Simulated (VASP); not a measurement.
# LaAs (Pm-3m) in VASP: a series of runs, part 2 of 2

VASP 6.6.1.

### 3 Single point, PBEsol

This run uses another cell than the first one, of 24.51 Å³/atom, 0.980 times its volume.

INCAR reads:

```
PREC = Accurate ; ENCUT = 520
EDIFF = 1E-6 ; ISMEAR = 0
SIGMA = 0.05 ; LREAL = False
LASPH = True ; NELM = 60
ALGO = Normal ; ISIF = 2
LWAVE = False ; LCHARG = True
GGA = PS ; LELF = True
LVHAR = True ; NBANDS = 15
```

KPOINTS reads:

```
Automatic mesh
0
Gamma
  8 8 8
```

POSCAR reads:

```
LaAs
1.0
    3.6599834419      0.0000000000      0.0000000000
    0.0000000000      3.6599834419      0.0000000000
    0.0000000000      0.0000000000      3.6599834419
La As
1 1
Direct
    0.0000000000      0.0000000000      0.0000000000
    0.5000000000      0.5000000000      0.5000000000
```

Potentials or basis: VASP PAW PBE potentials, release 64 (La, As).

On the command line:

```sh
> cat potpaw_PBE.64/La/POTCAR potpaw_PBE.64/As/POTCAR > POTCAR
> mpirun -np 1 vasp_std > vasp.out
```

OUTCAR:

```text
PREC = Accurate
   ENCUT = 520
   EDIFF = 1E-6
   ISMEAR = 0
   LREAL = False
   LASPH = True
   NELM = 60
   ISIF = 2
   GGA = PS

 ion  position               nearest neighbor table
   1  0.000  0.000  0.000-   2 3.17   2 3.17   2 3.17   2 3.17   2 3.17   2 3.17   2 3.17   2 3.17

   2  0.500  0.500  0.500-   1 3.17   1 3.17   1 3.17   1 3.17   1 3.17   1 3.17   1 3.17   1 3.17

  LATTYP: Found a simple cubic cell.
 ALAT       =     3.6599834419

  Lattice vectors:

 A1 = (   3.6599834419,   0.0000000000,   0.0000000000)
 A2 = (   0.0000000000,   3.6599834419,   0.0000000000)
 A3 = (   0.0000000000,   0.0000000000,   3.6599834419)

Analysis of symmetry for initial positions (statically):
=====================================================================
 Subroutine PRICEL returns:
 Original cell was already a primitive cell.

 Routine SETGRP: Setting up the symmetry group for a
 simple cubic supercell.

 Subroutine GETGRP returns: Found 48 space group operations
 (whereof 48 operations were pure point group operations)
 out of a pool of 48 trial point group operations.

The static configuration has the point symmetry O_h .

Analysis of symmetry for dynamics (positions and initial velocities):
=====================================================================
 Subroutine PRICEL returns:
 Original cell was already a primitive cell.

 Routine SETGRP: Setting up the symmetry group for a
 simple cubic supercell.

 Subroutine GETGRP returns: Found 48 space group operations
 (whereof 48 operations were pure point group operations)
 out of a pool of 48 trial point group operations.

The dynamic configuration has the point symmetry O_h .

 Subroutine INISYM returns: Found 48 space group operations
 (whereof 48 operations are pure point group operations),
 and found     1 'primitive' translations

----------------------------------------------------------------------------------------

                                     Primitive cell

  volume of cell :      49.0272

  direct lattice vectors                    reciprocal lattice vectors
     3.659983442  0.000000000  0.000000000     0.273225280  0.000000000  0.000000000
     0.000000000  3.659983442  0.000000000     0.000000000  0.273225280  0.000000000
     0.000000000  0.000000000  3.659983442     0.000000000  0.000000000  0.273225280

  length of vectors
     3.659983442  3.659983442  3.659983442     0.273225280  0.273225280  0.273225280

  position of ions in fractional coordinates (direct lattice)
     0.000000000  0.000000000  0.000000000
     0.500000000  0.500000000  0.500000000

  ion indices of the primitive-cell ions
   primitive index   ion index
                 1           1
                 2           2

----------------------------------------------------------------------------------------

 KPOINTS: Automatic mesh

Automatic generation of k-mesh.
 Grid dimensions read from file:
 generate k-points for:    8    8    8

 Generating k-lattice:

  Cartesian coordinates                     Fractional coordinates (reciprocal lattice)
     0.034153160  0.000000000  0.000000000     0.125000000  0.000000000  0.000000000
     0.000000000  0.034153160  0.000000000     0.000000000  0.125000000  0.000000000
[... 42 lines left out ...]
   total plane-waves  NPLWV =  21952
   dimension x,y,z NGX =    28 NGY =   28 NGZ =   28
   dimension x,y,z NGXF=    56 NGYF=   56 NGZF=   56
   ions per type =               1   1
   NGX,Y,Z   is equivalent  to a cutoff of  12.72, 12.72, 12.72 a.u.
   NGXF,Y,Z  is equivalent  to a cutoff of  25.44, 25.44, 25.44 a.u.
 SYSTEM =  unknown system
   PREC   = accura    normal or accurate (medium, high low for compatibility)
   ISTART =      0    job   : 0-new  1-cont  2-samecut
   ICHARG =      2    charge: 1-file 2-atom 10-const
   ISPIN  =      1    spin polarized calculation?
   LNONCOLLINEAR =      F non collinear calculations
   LSORBIT =      F    spin-orbit coupling
   LASPH  =      T    aspherical Exc in radial PAW
   ENCUT  =  520.0 eV  38.22 Ry    6.18 a.u.   6.81  6.81  6.81*2*pi/ulx,y,z
   NELM   =     60;   NELMIN=  2; NELMDL= -5     # of ELM steps
   EDIFF  = 0.1E-05   stopping-criterion for ELM
   LREAL  =      F    real-space projection
   EDIFFG = 0.1E-04   stopping-criterion for IOM
   NSW    =      0    number of steps for IOM
   IBRION =     -1    ionic relax: 0-MD 1-quasi-New 2-CG
   NFREE  =      0    steps in history (QN), initial steepest desc. (CG)
   ISIF   =      2    stress and relaxation
   ISYM   =      2    0-nonsym 1-usesym 2-fastsym
   POTIM  = 0.5000    time-step for ionic-motion
   TEBEG  =    0.0;   TEEND  =   0.0 temperature during run
   PSTRESS=    0.0 pullay stress
   NELECT =      16.0000    total number of electrons
   NUPDOWN=      -1.0000    fix difference up-down
   EMIN   =  10.00;   EMAX   =-10.00  energy-range for DOS
   EFERMI =   0.00;   METHOD = LEGACY
   ISMEAR =     0;   SIGMA  =   0.05  broadening in eV -4-tet -1-fermi 0-gaus
   EFERMI_NEDOS =   21; number of points for ismear=-14 and -15
   IALGO  =     38    algorithm
   IMIX   =      4    mixing-type and parameters
     AMIX     =   0.40;   BMIX     =  1.00
     AMIX_MAG =   1.60;   BMIX_MAG =  1.00
  volume/ion in A,a.u.               =      24.51       165.43
  Fermi-wavevector in a.u.,A,eV,Ry     =   1.127117  2.129942 17.284745  1.270393
  Thomas-Fermi vector in A             =   2.263802
   LORBIT       =      0    0 simple, 1 ext, 2 COOP (PROOUT), +10 PAW based schemes
   GGA     = PS    functional components
   LHFCALC =     F    Hartree Fock is set to
   AEXX    =    0.0000 exact exchange contribution
   IVDW    =     0    specifies the selected vdW correction
   LEPSILON=     F    determine dielectric tensor
   LRPA    =     F    only Hartree local field effects (RPA)
 non-spin polarized calculation
 Gauss-broadening in eV      SIGMA  =   0.05
  energy-cutoff  :      520.00
  volume of cell :       49.03
 maximum number of plane-waves:      1357
 NGX is ok and might be reduce to    28
   NGX = 13   NGY = 13   NGZ = 13

 number of electron      16.0000000 magnetization

 Free energy of the ion-electron system (eV)
  ---------------------------------------------------
  ext. energy  EPLUGINS =         0.00000000
  ---------------------------------------------------
  free energy    TOTEN  =       -12.89646230 eV

  energy without entropy =      -12.89530105  energy(sigma->0) =      -12.89588168

 E-fermi :   8.2232     XC(G=0): -10.6276

 val. band max:        8.2015735278   @ k =   0.1250   0.1250   0.0000
 cond. band min:       8.2704212951   @ k =   0.5000   0.0000   0.0000
 fundamental gap:      0.0688477672
 Fermi energy:         8.2232228795

 k-point     1 :       0.0000    0.0000    0.0000
  band No.  band energies     occupation
      1     -24.3211      2.00000
      2      -7.6588      2.00000
      3      -7.6588      2.00000
      4      -7.6588      2.00000
      5      -2.6601      2.00000
      6       7.2848      2.00000
      7       7.2848      2.00000
      8       8.4968      0.00000
      9       8.4968      0.00000
     10       8.4968      0.00000
     11      10.5648      0.00000
     12      10.5648      0.00000
     13      10.5648      0.00000
     14      10.8825      0.00000
[... 401 lines left out ...]
      2      -8.5537      2.00000
      3      -8.3703      2.00000
      4      -7.5919      2.00000
      5      -1.4871      2.00000
      6       5.5988      2.00000
      7       5.8183      2.00000
      8       7.7651      2.00000
      9       8.8802      0.00000
     10      10.3921      0.00000
     11      10.5022      0.00000
     12      10.7172      0.00000
     13      10.7776      0.00000
     14      10.9528      0.00000
     15      11.0196      0.00000

 [... further k-points ...]

------------------------ aborting loop because EDIFF is reached ----------------------------------------

  FORCE on cell =-STRESS in cart. coord.  units (eV):
  Direction    XX          YY          ZZ          XY          YZ          ZX
  --------------------------------------------------------------------------------------
  -------------------------------------------------------------------------------------
  Total        0.5022048      0.5022048      0.5022048      0.0000000      0.0000000      0.0000000
  in kB       16.4117203     16.4117203     16.4117203      0.0000000      0.0000000      0.0000000
  external PRESSURE =      16.4117203 kB  Pullay stress =       0.0000000 kB

 VOLUME and BASIS-vectors are now :
 -----------------------------------------------------------------------------
  energy-cutoff  :      520.00
  volume of cell :       49.03
      direct lattice vectors                 reciprocal lattice vectors
     3.659983442  0.000000000  0.000000000     0.273225280  0.000000000  0.000000000
     0.000000000  3.659983442  0.000000000     0.000000000  0.273225280  0.000000000
     0.000000000  0.000000000  3.659983442     0.000000000  0.000000000  0.273225280

 POSITION                                       TOTAL-FORCE (eV/Angst)
 -----------------------------------------------------------------------------------
      0.00000      0.00000      0.00000         0.000000      0.000000      0.000000
      1.82999      1.82999      1.82999         0.000000      0.000000      0.000000
 -----------------------------------------------------------------------------------
    total drift:                                0.000000      0.000000      0.000000

  FREE ENERGIE OF THE ION-ELECTRON SYSTEM (eV)
  ---------------------------------------------------
  free  energy   TOTEN  =       -12.8964623027 eV

  energy  without entropy=      -12.8953010517  energy(sigma->0) =      -12.89588168
```

OSZICAR:

```text
N       E                     dE             d eps       ncg     rms          rms(c)
DAV:   1     0.123593226665E+03    0.12359E+03   -0.57025E+03  1058   0.144E+03
DAV:   2    -0.115647593447E+01   -0.12475E+03   -0.11318E+03  1256   0.202E+02
DAV:   3    -0.123912020779E+02   -0.11235E+02   -0.10856E+02  1459   0.951E+01
DAV:   4    -0.130415534198E+02   -0.65035E+00   -0.64542E+00  1888   0.171E+01
DAV:   5    -0.130626513004E+02   -0.21098E-01   -0.21067E-01  1398   0.262E+00    0.327E+00
DAV:   6    -0.129194809194E+02    0.14317E+00   -0.44164E-01  1824   0.347E+00    0.192E+00
DAV:   7    -0.128997668708E+02    0.19714E-01   -0.20126E-02  1775   0.145E+00    0.938E-01
DAV:   8    -0.128959377421E+02    0.38291E-02   -0.10667E-02  1524   0.922E-01    0.171E-01
DAV:   9    -0.128963303898E+02   -0.39265E-03   -0.32202E-03  1913   0.530E-01    0.789E-02
DAV:  10    -0.128963480739E+02   -0.17684E-04   -0.29195E-04  1887   0.138E-01    0.464E-02
DAV:  11    -0.128964477263E+02   -0.99652E-04   -0.49526E-04  1433   0.144E-01    0.159E-02
DAV:  12    -0.128964564712E+02   -0.87449E-05   -0.76856E-05  1909   0.585E-02    0.131E-02
DAV:  13    -0.128964623522E+02   -0.58810E-05   -0.64785E-05  1396   0.516E-02    0.402E-03
DAV:  14    -0.128964623027E+02    0.49538E-07   -0.95428E-06  1663   0.225E-02
   1 F= -.12896462E+02 E0= -.12895882E+02  d E =-.116125E-02
```

Wall time 28 s (1 thread of Intel Xeon 6975P-C (Granite Rapids), shared host); peak memory 0.18 GiB.

Results:

| Quantity | Value |
| --- | --- |
| Free energy | -12.8965 eV |
| Pressure | 1.6 GPa |
| Band gap on the k mesh | none (metal or under the smearing width) |

Levels at points of the mesh, in eV from the Fermi level:
| k point | band 4 | band 5 | band 6 | band 7 | band 8 | band 9 | band 10 | band 11 | band 12 | band 13 |
| --- | --- | --- | --- | --- | --- | --- | --- | --- | --- | --- |
| (0.00, 0.00, 0.00) | -15.88 | -10.88 | -0.94 | -0.94 | 0.27 | 0.27 | 0.27 | 2.34 | 2.34 | 2.34 |
| (0.50, 0.00, 0.00) | -15.75 | -9.20 | -4.34 | -0.93 | -0.93 | 0.05 | 1.69 | 2.20 | 2.36 | 2.36 |
| (0.50, 0.50, 0.00) | -15.66 | -9.91 | -1.90 | -1.90 | -0.06 | 0.43 | 2.27 | 2.27 | 2.28 | 2.28 |
| (0.50, 0.50, 0.50) | -16.55 | -8.88 | -4.14 | -4.14 | -4.14 | 2.38 | 2.38 | 2.38 | 2.71 | 2.71 |

Caveat: the PAW data sets were made with another functional, which shifts forces and pressure a little. The run has no spin-orbit coupling, so splittings on La are missing.
